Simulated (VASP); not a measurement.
Input of a VASP 6.6.1 run:

INCAR

```
  PREC = Normal
  ENCUT = 520
  EDIFF = 1E-4
  ISMEAR = 0
  SIGMA = 0.15
  LREAL = Auto
  LASPH = True
  NELM = 60
  ALGO = Fast
  ISIF = 3
  LWAVE = False
  LCHARG = False
  GGA = PE
  IBRION = 2
  NSW = 24
  EDIFFG = -0.08
```

KPOINTS

```
regular mesh
0
Gamma
  3 3 3
```

Contents of POSCAR:

```
SnGeTe3
1.0
    3.5000000000      2.0207259400      6.8000000000
   -3.5000000000      2.0207259400      6.8000000000
    0.0000000000     -4.0414518800      6.8000000000
Sn Ge Te
2 2 6
Direct
    0.6670000000      0.6670000000      0.6670000000
    0.3330000000      0.3330000000      0.3330000000
    0.9410000000      0.9410000000      0.9410000000
    0.0590000000      0.0590000000      0.0590000000
    0.5450000000      0.2810000000      0.9280000000
    0.2810000000      0.9280000000      0.5450000000
    0.4550000000      0.7190000000      0.0720000000
    0.7190000000      0.0720000000      0.4550000000
    0.9280000000      0.5450000000      0.2810000000
    0.0720000000      0.4550000000      0.7190000000
```

Potentials or basis: VASP PAW PBE potentials, release 64 (Sn_d, Ge_d, Te).

Run with:

```bash
$ cat potpaw_PBE.64/Sn_d/POTCAR potpaw_PBE.64/Ge_d/POTCAR potpaw_PBE.64/Te/POTCAR > POTCAR
$ mpirun -np 1 vasp_std > vasp.out
```

**Question.** What does it give for the band gap on the k mesh?

**Answer.** None (metal or under the smearing width).

**Question.** What does it give for the relaxed cell?

**Answer.** a = 8.607 Å, b = 8.607 Å, c = 8.607 Å, α = 49.86°, β = 49.86°, γ = 49.86°.

**Question.** Predict the space group after relaxing (to 0.05 Å).

**Answer.** R-3 (No. 148).

Forces in eV/Å, atoms in the order of the input:
```
Sn   0.000  0.000  0.010
Sn   0.000  0.000 -0.010
Ge   0.000  0.000 -0.011
Ge   0.000  0.000  0.011
Te   0.014  0.021 -0.051
Te   0.011 -0.023 -0.051
Te  -0.014 -0.021  0.051
Te  -0.011  0.023  0.051
Te  -0.025  0.002 -0.051
Te   0.025 -0.002  0.051
```

Caveat: the k mesh is coarse (spacing up to 0.36 Å⁻¹), so the values aren't converged; the relaxation stopped at a loose force limit of 0.08 eV/Å, so its end isn't a converged minimum. The run has no spin-orbit coupling, so splittings on Te are missing.

Cost: the PBE cell relaxation behind this (10 atoms in its input) took 7.5 min of wall time on one MPI rank of Intel Xeon Platinum 8488C (Sapphire Rapids). The host was shared, so the time is rough.
